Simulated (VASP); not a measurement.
# LiTmH4 (Immm) in VASP: notebook, part 2 of 2

VASP 6.6.1. Earlier steps stand in the parts before.

### Step 3. Relaxation of cell and atoms, PBE

This run uses another cell than the first one, of 10.52 Å³/atom.

Input file INCAR:

```
  PREC = Accurate
  ENCUT = 750
  EDIFF = 1E-7
  ISMEAR = 0
  SIGMA = 0.15
  LREAL = False
  LASPH = True
  NELM = 200
  ALGO = Normal
  ISIF = 3
  LWAVE = False
  LCHARG = False
  GGA = PE
  IBRION = 2
  NSW = 36
  EDIFFG = -0.08
  GGA_COMPAT = False
  NELMIN = 4
  LMAXMIX = 6
```

Input file KPOINTS:

```
regular mesh
0
Gamma
  4 4 4
```

Input file POSCAR:

```
LiTmH4
1.0
   -2.1493206600      2.5232345800      2.9108373900
    2.1493206600     -2.5232345800      2.9108373900
    2.1493206600      2.5232345800     -2.9108373900
Li Tm H
1 1 4
Direct
    0.5000000000      0.0000000000      0.5000000000
    0.0000000000      0.0000000000      0.0000000000
    0.7214687200      0.9056270900      0.1841583700
    0.2785312800      0.4626896500      0.1841583700
    0.7214687200      0.5373103500      0.8158416300
    0.2785312800      0.0943729100      0.8158416300
```

Potentials or basis: VASP PAW PBE potentials, release 64 (Li_sv, Tm_3, H), 4f in core.

Launch:

```console
$ cat potpaw_PBE.64/Li_sv/POTCAR potpaw_PBE.64/Tm_3/POTCAR potpaw_PBE.64/H/POTCAR > POTCAR
$ mpirun -np 1 vasp_std > vasp.out
```

Run time: 4 min. Hardware: 1 thread of AMD EPYC 9R45 (Zen 5), shared host; peak memory 0.23 GiB.

Results (log left out):

```
Free energy                           : -18.6442 eV
Relaxed volume                        : 16.30 Å³/atom
Relaxed cell                          : a = 5.063 Å, b = 5.063 Å, c = 5.063 Å, α = 115.24°, β = 99.78°, γ = 113.82°
Space group after relaxing (to 0.1 Å) : Immm (No. 71)
Energy gained by relaxing             : 362.2 meV/atom
Ionic steps                           : 17
Pressure after relaxing               : -0.3 GPa
Largest force after relaxing          : 0.057 eV/Å
Band gap on the k mesh                : 0.67 eV (least direct gap 0.80 eV)
```

Forces on the atoms (eV/Å):
```
Li   0.000  0.000  0.000
Tm   0.000  0.000  0.000
H    0.040  0.000  0.041
H    0.040  0.000 -0.041
H   -0.040  0.000  0.041
H   -0.040  0.000 -0.041
```

Stress tensor (GPa, compression positive):
```
-0.20  0.00  0.00
 0.00  0.19  0.00
 0.00  0.00 -0.77
```

The path:
```
step  energy change (eV)  largest force (eV/Å)  pressure (GPa)  volume (Å³)
   1              0.0000                2.6270           12.97        63.14
   2             -1.0716                0.5329           -0.02        71.19
   3             -1.0797                0.4213           -0.81        71.99
   4             -1.2556                0.3209           -0.02        72.11
   5             -1.4117                0.2271            2.82        72.04
   6             -1.4147                0.2041            2.44        72.08
   7             -1.5186                0.3106            2.14        74.92
   8             -1.8101                0.5019            0.53        83.52
   9             -1.7600                1.0369           -2.88       100.90
  10             -1.8945                0.7235           -0.75        89.87
  11             -1.9878                0.5836           -0.52        91.98
  12             -2.0559                0.2808           -0.43        96.88
  13             -2.0596                0.3390           -0.41        95.87
  14             -2.1036                0.2400            0.17        95.35
  15             -2.1327                0.2651            1.20        94.51
  16             -2.1635                0.1519            0.45        96.09
  17             -2.1732                0.0573           -0.26        97.78
```

Final structure:
```yaml
crystal:
  lattice:
    - [-2.71135, 3.26180, 2.76418]
    - [2.71135, -3.26180, 2.76418]
    - [2.71135, 3.26180, -2.76418]
  atoms:
    - { symbol: Li, position: [0.50000, 0.00000, 0.50000] }
    - { symbol: Tm, position: [0.00000, 0.00000, 0.00000] }
    - { symbol: H, position: [0.73096, 0.99205, 0.26108] }
    - { symbol: H, position: [0.26904, 0.53012, 0.26108] }
    - { symbol: H, position: [0.73096, 0.46988, 0.73892] }
    - { symbol: H, position: [0.26904, 0.00795, 0.73892] }
```

Levels at points of the mesh, in eV from the valence-band top:
```csv
k point,band 4,band 5,band 6,band 7,band 8,band 9,band 10,band 11,band 12
"(0.00, 0.00, 0.00)",-26.02,-5.03,-1.98,-1.00,-0.94,1.48,1.69,1.74,2.59
"(0.50, 0.00, 0.00)",-26.02,-3.68,-2.90,-2.62,-0.13,0.68,2.35,2.47,2.82
"(0.00, 0.50, 0.00)",-26.02,-3.61,-2.56,-2.26,-1.34,1.24,1.50,2.89,3.00
"(0.50, 0.50, 0.00)",-26.02,-3.71,-2.81,-2.62,-0.25,0.68,2.38,2.47,2.89
"(0.50, 0.50, 0.50)",-26.02,-3.61,-2.03,-1.95,-1.40,1.16,1.26,1.51,2.90
```

Caveat: the k points lie up to 0.38 Å⁻¹ apart in the final cell; the electronic state changed during the relaxation; the volume moved by over 15 % at a fixed basis, so the end points are rough; spin-orbit coupling is left out, which moves the levels of the heavy elements; the 4f electrons are frozen in the core, so they carry no moment and show no levels; the relaxation stopped at a loose force limit of 0.08 eV/Å, so its end isn't a converged minimum.

### Step 4. Relaxation of cell and atoms, PBE

This run uses another cell than the first one, of 10.66 Å³/atom.

Input file INCAR:

```
  PREC = Accurate
  ENCUT = 750
  EDIFF = 1E-7
  ISMEAR = 0
  SIGMA = 0.15
  LREAL = F
  LASPH = T
  NELM = 200
  ALGO = Normal
  ISIF = 3
  LWAVE = F
  LCHARG = F
  GGA = PE
  IBRION = 2
  NSW = 36
  EDIFFG = -0.08
  GGA_COMPAT = F
  NELMIN = 4
  LMAXMIX = 6
```

KPOINTS is that of step 3.

Input file POSCAR:

```
LiTmH4
1.0
   -2.0959584900      2.3241033000      3.2816319600
    2.0959584900     -2.3241033000      3.2816319600
    2.0959584900      2.3241033000     -3.2816319600
Li Tm H
1 1 4
Direct
    0.0000000000      0.0000000000      0.0000000000
    0.5000000000      0.5000000000      0.0000000000
    0.6589635500      0.1505968200      0.8095603700
    0.3410364500      0.8494031800      0.1904396300
    0.3410364500      0.1505968200      0.4916332700
    0.6589635500      0.8494031800      0.5083667300
```

Launch:

```console
$ cat potpaw_PBE.64/Li_sv/POTCAR potpaw_PBE.64/Tm_3/POTCAR potpaw_PBE.64/H/POTCAR > POTCAR
$ mpirun -np 1 vasp_std > vasp.out
```

Run time: 2.3 min. Hardware: 1 thread of AMD EPYC 9R45 (Zen 5), shared host; peak memory 0.26 GiB.

It converged, with:

```yaml
Free_energy: -17.2194 eV
Relaxed_volume: 13.28 Å³/atom
Relaxed_cell: a = 4.775 Å, b = 4.775 Å, c = 4.775 Å, α = 114.70°, β = 119.79°, γ = 94.89°
Space_group_after_relaxing_to_0.1_Å: Immm (No. 71)
Energy_gained_by_relaxing: 596.0 meV/atom
Ionic_steps: 9
Pressure_after_relaxing: 0.0 GPa
Largest_force_after_relaxing: 0.058 eV/Å
Band_gap_on_the_k_mesh: zero (bands 8 and 9 overlap by 0.58 eV)
```

Forces on the atoms (eV/Å):
```
Li   0.000  0.000  0.000
Tm   0.000  0.000  0.000
H    0.048  0.032  0.000
H   -0.048 -0.032  0.000
H    0.048 -0.032  0.000
H   -0.048  0.032  0.000
```

Stress tensor (GPa, compression positive):
```
 0.48  0.00  0.00
 0.00 -0.17  0.00
 0.00  0.00 -0.19
```

The path:
```csv
step,energy change (eV),largest force (eV/Å),pressure (GPa),volume (Å³)
1,0.0000,4.1496,27.22,63.94
2,-3.4998,0.3148,-0.43,81.35
3,-3.4999,0.3185,-0.52,81.48
4,-3.5206,0.2948,-0.40,81.03
5,-3.5640,0.1126,0.20,79.69
6,-3.4406,0.9121,2.40,77.05
7,-3.5672,0.0529,0.36,79.40
8,-3.5679,0.0153,0.52,79.17
9,-3.5758,0.0579,0.04,79.70
```

Final structure:
```
Li Tm H
1.0
    -2.57626    2.39497    3.22929
     2.57626   -2.39497    3.22929
     2.57626    2.39497   -3.22929
Li Tm H
1 1 4
Direct
  0.00000 0.00000 0.00000
  0.50000 0.50000 0.00000
  0.66559 0.09640 0.76200
  0.33441 0.90360 0.23800
  0.33441 0.09640 0.43081
  0.66559 0.90360 0.56919
```

Levels at points of the mesh, in eV from the Fermi level:
```csv
k point,band 4,band 5,band 6,band 7,band 8,band 9,band 10,band 11,band 12
"(0.00, 0.00, 0.00)",-26.26,-9.63,-4.96,-1.40,0.25,0.34,0.98,1.22,1.75
"(0.50, 0.00, 0.00)",-26.26,-9.47,-5.20,-0.75,-0.54,0.51,1.14,2.24,2.34
"(0.00, 0.50, 0.00)",-26.27,-8.84,-5.45,-3.42,-0.36,0.84,2.14,2.25,2.49
"(0.50, 0.50, 0.00)",-26.27,-8.92,-5.56,-2.18,-0.09,-0.01,1.28,2.00,2.65
"(0.50, 0.50, 0.50)",-26.27,-9.22,-5.27,-1.09,-0.58,-0.33,0.98,1.34,2.75
```

Caveat: the k points lie up to 0.41 Å⁻¹ apart in the final cell, too coarse for converged energies and pressures of a metal; the electronic state changed during the relaxation; the volume moved by over 15 % at a fixed basis, so the end points are rough; spin-orbit coupling is left out, which moves the levels of the heavy elements; the 4f electrons are frozen in the core, so they carry no moment and show no levels; the relaxation stopped at a loose force limit of 0.08 eV/Å, so its end isn't a converged minimum. Spin polarisation is off, so any magnetic state and its effect on volume and gap are missing.

### Step 5. The runs side by side

```csv
cell,gap on the mesh (eV),pressure (GPa),relaxed volume (Å³/atom),largest force (eV/Å)
"relaxed from a = 5.142 Å, angles 138.8, 122.6, 73.1°, 6 atoms, atomic positions A",none,0.0,12.75,0.05
"relaxed from a = 4.411 Å, angles 121.7, 110.2, 97.4°, 6 atoms, atomic positions B",0.67,-0.3,16.30,0.06
"relaxed from a = 4.535 Å, angles 124.9, 118.3, 87.3°, 6 atoms, atomic positions C",none,0.0,13.28,0.06
```

Alike in all rows: task relaxation of cell and atoms; level PBE; potentials or basis VASP PAW PBE potentials, release 64 (Li_sv, Tm_3, H), 4f in core; no spin polarisation; k mesh 4 × 4 × 4; cutoff (eV) 750; smearing gaussian 0.15 eV.

Caveats: all runs use coarse meshes; the electronic state changed during the relaxation; spin-orbit coupling is left out, which moves the levels of the heavy elements; the 4f electrons are frozen in the core, so they carry no moment and show no levels; the relaxation stopped at a loose force limit of 0.08 eV/Å, so its end isn't a converged minimum; the volume moved by over 15 % at a fixed basis, so the end points are rough (at least some runs).

Absolute energies hang on the potentials; compare differences alone.
